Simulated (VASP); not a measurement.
# GaSiCN (an interface model) in VASP: single point with PBE

Aim: the single point of GaSiCN (an interface model) with PBE.

All numbers are computed with VASP 6.6.1; they aren't measurements. Logs are shortened: lines on timing, memory, paths and dates and some standing lists are left out, and cuts for length are marked.

## 1. The cell of the first run

The cell holds layers of an interface, 4 atoms: a = 3.128 Å, b = 3.128 Å, c = 18.200 Å, α = 90.00°, β = 90.00°, γ = 120.00°.

## 2. Single point, PBE

INCAR reads:

```
PREC = Accurate
ENCUT = 520
EDIFF = 1E-6
ISMEAR = 0
SIGMA = 0.04
LREAL = False
LASPH = True
NELM = 120
ALGO = Normal
ISIF = 2
LWAVE = False
LCHARG = False
LDIPOL = True
IDIPOL = 3
DIPOL = 0.5 0.5 0.500
GGA = PE
NBANDS = 21
GGA_COMPAT = False
NELMDL = -8
```

KPOINTS reads:

```
Automatic mesh
0
Gamma
  12 12 1
```

POSCAR reads:

```
GaSiCN
1.0
    3.1280407612      0.0000000000      0.0000000000
   -1.5640203806      2.7089627633      0.0000000000
    0.0000000000      0.0000000000     18.2000000000
Ga N Si C
1 1 1 1
Direct
    0.3333333333      0.6666666667      0.3926032757
    0.6666666667      0.3333333333      0.3919197658
    0.0000000000      0.0000000000      0.6075906177
    0.6666666667      0.3333333333      0.6078863408
```

Potentials or basis: VASP PAW PBE potentials, release 64 (Ga_d, N, Si, C).

The run is started by

```console
$ cat potpaw_PBE.64/Ga_d/POTCAR potpaw_PBE.64/N/POTCAR potpaw_PBE.64/Si/POTCAR potpaw_PBE.64/C/POTCAR > POTCAR
$ mpirun -np 1 vasp_std > vasp.out
```

OUTCAR:

```text
PREC = Accurate
   ENCUT = 520
   EDIFF = 1E-6
   ISMEAR = 0
   LREAL = False
   LASPH = True
   NELM = 120
   ISIF = 2
   GGA = PE
   NELMDL = -8

 ion  position               nearest neighbor table
   1  0.333  0.667  0.393-   2 1.81   2 1.81   2 1.81
   2  0.667  0.333  0.392-   1 1.81   1 1.81   1 1.81
   3  0.000  0.000  0.608-   4 1.81   4 1.81   4 1.81
   4  0.667  0.333  0.608-   3 1.81   3 1.81   3 1.81

  LATTYP: Found a hexagonal cell.
 ALAT       =     3.1280407612
 C/A-ratio  =     5.8183385031

  Lattice vectors:

 A1 = (   3.1280407612,   0.0000000000,   0.0000000000)
 A2 = (  -1.5640203806,   2.7089627633,   0.0000000000)
 A3 = (   0.0000000000,   0.0000000000,  18.2000000000)

Analysis of symmetry for initial positions (statically):
=====================================================================
 Subroutine PRICEL returns:
 Original cell was already a primitive cell.

 Routine SETGRP: Setting up the symmetry group for a
 hexagonal supercell.

 Subroutine GETGRP returns: Found  6 space group operations
 (whereof  6 operations were pure point group operations)
 out of a pool of 24 trial point group operations.

The static configuration has the point symmetry C_3v.

Analysis of symmetry for dynamics (positions and initial velocities):
=====================================================================
 Subroutine PRICEL returns:
 Original cell was already a primitive cell.

 Routine SETGRP: Setting up the symmetry group for a
 hexagonal supercell.

 Subroutine GETGRP returns: Found  6 space group operations
 (whereof  6 operations were pure point group operations)
 out of a pool of 24 trial point group operations.

The dynamic configuration has the point symmetry C_3v.

 Subroutine INISYM returns: Found  6 space group operations
 (whereof  6 operations are pure point group operations),
 and found     1 'primitive' translations

----------------------------------------------------------------------------------------

                                     Primitive cell

  volume of cell :     154.2222

  direct lattice vectors                    reciprocal lattice vectors
     3.128040761  0.000000000  0.000000000     0.319688929  0.184572489  0.000000000
    -1.564020381  2.708962763  0.000000000     0.000000000  0.369144978  0.000000000
     0.000000000  0.000000000 18.200000000     0.000000000  0.000000000  0.054945055

  length of vectors
     3.128040761  3.128040761 18.200000000     0.369144978  0.369144978  0.054945055

  position of ions in fractional coordinates (direct lattice)
     0.333333333  0.666666667  0.392603276
     0.666666667  0.333333333  0.391919766
     0.000000000  0.000000000  0.607590618
     0.666666667  0.333333333  0.607886341

  ion indices of the primitive-cell ions
   primitive index   ion index
                 1           1
                 2           2
                 3           3
                 4           4

----------------------------------------------------------------------------------------

 KPOINTS: Automatic mesh

Automatic generation of k-mesh.
 Grid dimensions read from file:
 generate k-points for:   12   12    1

 Generating k-lattice:

  Cartesian coordinates                     Fractional coordinates (reciprocal lattice)
     0.026640744  0.015381041  0.000000000     0.083333333  0.000000000  0.000000000
     0.000000000  0.030762082  0.000000000     0.000000000  0.083333333  0.000000000
     0.000000000  0.000000000  0.054945055     0.000000000  0.000000000  1.000000000

  Length of vectors
     0.030762082  0.030762082  0.054945055

  Shift w.r.t. Gamma in fractional coordinates (k-lattice)
     0.000000000  0.000000000  0.000000000

 Subroutine IBZKPT returns following result:
 ===========================================

 Found     19 irreducible k-points:

 Following reciprocal coordinates:
            Coordinates               Weight
  0.000000  0.000000  0.000000      1.000000
  0.083333  0.000000  0.000000      6.000000
  0.166667  0.000000  0.000000      6.000000
  0.250000  0.000000  0.000000      6.000000
  0.333333  0.000000  0.000000      6.000000
  0.416667  0.000000  0.000000      6.000000
[... 11 lines left out ...]
  0.333333  0.250000  0.000000     12.000000
  0.333333  0.333333  0.000000      2.000000
   k-points           NKPTS =     19   k-points in BZ     NKDIM =     19   number of bands    NBANDS=     21
   number of dos      NEDOS =    301   number of ions     NIONS =      4
   total plane-waves  NPLWV =  80640
   dimension x,y,z NGX =    24 NGY =   24 NGZ =  140
   dimension x,y,z NGXF=    48 NGYF=   48 NGZF=  280
   ions per type =               1   1   1   1
   NGX,Y,Z   is equivalent  to a cutoff of  12.76, 12.76, 12.79 a.u.
   NGXF,Y,Z  is equivalent  to a cutoff of  25.51, 25.51, 25.58 a.u.
 SYSTEM =  unknown system
   PREC   = accura    normal or accurate (medium, high low for compatibility)
   ISTART =      0    job   : 0-new  1-cont  2-samecut
   ICHARG =      2    charge: 1-file 2-atom 10-const
   ISPIN  =      1    spin polarized calculation?
   LNONCOLLINEAR =      F non collinear calculations
   LSORBIT =      F    spin-orbit coupling
   LASPH  =      T    aspherical Exc in radial PAW
   ENCUT  =  520.0 eV  38.22 Ry    6.18 a.u.   5.82  5.82 33.84*2*pi/ulx,y,z
   NELM   =    120;   NELMIN=  2; NELMDL= -8     # of ELM steps
   EDIFF  = 0.1E-05   stopping-criterion for ELM
   LREAL  =      F    real-space projection
   EDIFFG = 0.1E-04   stopping-criterion for IOM
   NSW    =      0    number of steps for IOM
   IBRION =     -1    ionic relax: 0-MD 1-quasi-New 2-CG
   NFREE  =      0    steps in history (QN), initial steepest desc. (CG)
   ISIF   =      2    stress and relaxation
   ISYM   =      2    0-nonsym 1-usesym 2-fastsym
   POTIM  = 0.5000    time-step for ionic-motion
   TEBEG  =    0.0;   TEEND  =   0.0 temperature during run
   PSTRESS=    0.0 pullay stress
   NELECT =      26.0000    total number of electrons
   NUPDOWN=      -1.0000    fix difference up-down
   EMIN   =  10.00;   EMAX   =-10.00  energy-range for DOS
   EFERMI =   0.00;   METHOD = LEGACY
   ISMEAR =     0;   SIGMA  =   0.04  broadening in eV -4-tet -1-fermi 0-gaus
   EFERMI_NEDOS =   21; number of points for ismear=-14 and -15
   IALGO  =     38    algorithm
   IMIX   =      4    mixing-type and parameters
     AMIX     =   0.40;   BMIX     =  1.00
     AMIX_MAG =   1.60;   BMIX_MAG =  1.00
  volume/ion in A,a.u.               =      38.56       260.19
  Fermi-wavevector in a.u.,A,eV,Ry     =   0.904379  1.709028 11.128217  0.817901
  Thomas-Fermi vector in A             =   2.027818
   LORBIT       =      0    0 simple, 1 ext, 2 COOP (PROOUT), +10 PAW based schemes
   GGA     = PE    functional components
   LHFCALC =     F    Hartree Fock is set to
   AEXX    =    0.0000 exact exchange contribution
   IVDW    =     0    specifies the selected vdW correction
   LEPSILON=     F    determine dielectric tensor
   LRPA    =     F    only Hartree local field effects (RPA)
 non-spin polarized calculation
 Gauss-broadening in eV      SIGMA  =   0.04
  energy-cutoff  :      520.00
  volume of cell :      154.22
 maximum number of plane-waves:      4176
 NGX is ok and might be reduce to    24
   NGX = 11   NGY = 11   NGZ = 67

 dipolmoment           0.000000      0.000000      0.000054 electrons x Angstroem

 number of electron      26.0000008 magnetization

 dipolmoment           0.000000      0.000000     -0.002918 electrons x Angstroem

 Free energy of the ion-electron system (eV)
  ---------------------------------------------------
  ext. energy  EPLUGINS =         0.00000000
  ---------------------------------------------------
  free energy    TOTEN  =       -25.39801955 eV

  energy without entropy =      -25.39801955  energy(sigma->0) =      -25.39801955

 E-fermi :  -1.5047     XC(G=0):  -4.3539

 val. band max:       -1.6843434667   @ k =   0.3333   0.3333   0.0000
 cond. band min:       0.4904342696   @ k =   0.0000   0.0000   0.0000
 fundamental gap:      2.1747777363
 Fermi energy:        -1.5046750727

 k-point     1 :       0.0000    0.0000    0.0000
  band No.  band energies     occupation
      1     -17.5748      2.00000
      2     -15.3755      2.00000
      3     -15.2637      2.00000
      4     -15.2637      2.00000
      5     -14.9106      2.00000
      6     -14.9106      2.00000
[... 13 lines left out ...]
     20       5.4700      0.00000
     21       5.4700      0.00000

 k-point     2 :       0.0833    0.0000    0.0000
  band No.  band energies     occupation
      1     -17.5122      2.00000
      2     -15.2669      2.00000
      3     -15.2625      2.00000
      4     -15.2394      2.00000
      5     -14.9219      2.00000
      6     -14.9122      2.00000
[... 13 lines left out ...]
     20       5.5732      0.00000
     21       5.8241      0.00000

 k-point     3 :       0.1667    0.0000    0.0000
  band No.  band energies     occupation
      1     -17.3442      2.00000
      2     -15.2611      2.00000
      3     -15.1716      2.00000
      4     -14.9543      2.00000
      5     -14.9315      2.00000
      6     -14.9165      2.00000
[... 13 lines left out ...]
     20       5.6570      0.00000
     21       6.1152      0.00000
[... 337 lines left out ...]
 k-point    18 :       0.3333    0.2500    0.0000
  band No.  band energies     occupation
      1     -16.7036      2.00000
      2     -15.1690      2.00000
      3     -15.0496      2.00000
      4     -14.9691      2.00000
      5     -14.8795      2.00000
      6     -12.7733      2.00000
[... 13 lines left out ...]
     20       7.3786      0.00000
     21       8.0501      0.00000

 k-point    19 :       0.3333    0.3333    0.0000
  band No.  band energies     occupation
      1     -16.6804      2.00000
      2     -15.1694      2.00000
      3     -15.0465      2.00000
      4     -14.9779      2.00000
      5     -14.8795      2.00000
      6     -12.6498      2.00000
[... 13 lines left out ...]
     20       7.4218      0.00000
     21       8.2839      0.00000

------------------------ aborting loop because EDIFF is reached ----------------------------------------

 vacuum level on the upper side and lower side of the slab       (xc-potential included)        -0.212        -0.124

  FORCE on cell =-STRESS in cart. coord.  units (eV):
  Direction    XX          YY          ZZ          XY          YZ          ZX
  --------------------------------------------------------------------------------------
  -------------------------------------------------------------------------------------
  Total        1.8336041      1.8336041      0.3038355      0.0000000      0.0000000      0.0000000
  in kB       19.0488747     19.0488747      3.1564742      0.0000000      0.0000000      0.0000000
  external PRESSURE =      13.7514078 kB  Pullay stress =       0.0000000 kB

 VOLUME and BASIS-vectors are now :
 -----------------------------------------------------------------------------
  energy-cutoff  :      520.00
  volume of cell :      154.22
      direct lattice vectors                 reciprocal lattice vectors
     3.128040761  0.000000000  0.000000000     0.319688929  0.184572489  0.000000000
    -1.564020381  2.708962763  0.000000000     0.000000000  0.369144978  0.000000000
     0.000000000  0.000000000 18.200000000     0.000000000  0.000000000  0.054945055

 POSITION                                       TOTAL-FORCE (eV/Angst)
 -----------------------------------------------------------------------------------
     -0.00000      1.80598      7.14538         0.000000     -0.000000     -0.058992
      1.56402      0.90299      7.13294        -0.000000     -0.000000     -0.024433
      0.00000      0.00000     11.05815         0.000000      0.000000      0.061490
      1.56402      0.90299     11.06353         0.000000      0.000000      0.021934
 -----------------------------------------------------------------------------------
    total drift:                                0.000005     -0.000003     -0.000595

  FREE ENERGIE OF THE ION-ELECTRON SYSTEM (eV)
  ---------------------------------------------------
  free  energy   TOTEN  =       -25.3980195536 eV

  energy  without entropy=      -25.3980195536  energy(sigma->0) =      -25.39801955

 vacuum level on the upper side and lower side of the slab         3.127         3.222
```

Run time: 1.8 min. Hardware: 1 thread of Intel Xeon 8481C, shared host; peak memory 0.3 GiB.

What came out:

* Free energy: -25.3980 eV
* Largest force: 0.061 eV/Å
* Band gap on the k mesh: 2.17 eV (least direct gap 2.28 eV)

Forces in eV/Å, atoms in the order of the input:
```
Ga   0.000  0.000 -0.059
N    0.000  0.000 -0.024
Si   0.000  0.000  0.061
C    0.000  0.000  0.022
```

Levels at points of the mesh, in eV from the valence-band top:
```tsv
k point	band 9	band 10	band 11	band 12	band 13	band 14	band 15	band 16	band 17	band 18
(0.00, 0.00, 0.00)	-2.92	-1.50	-1.50	-0.40	-0.40	2.17	3.47	4.67	5.24	5.90
(0.50, 0.00, 0.00)	-6.55	-3.00	-2.39	-0.97	-0.51	2.22	3.51	4.74	5.52	7.73
```
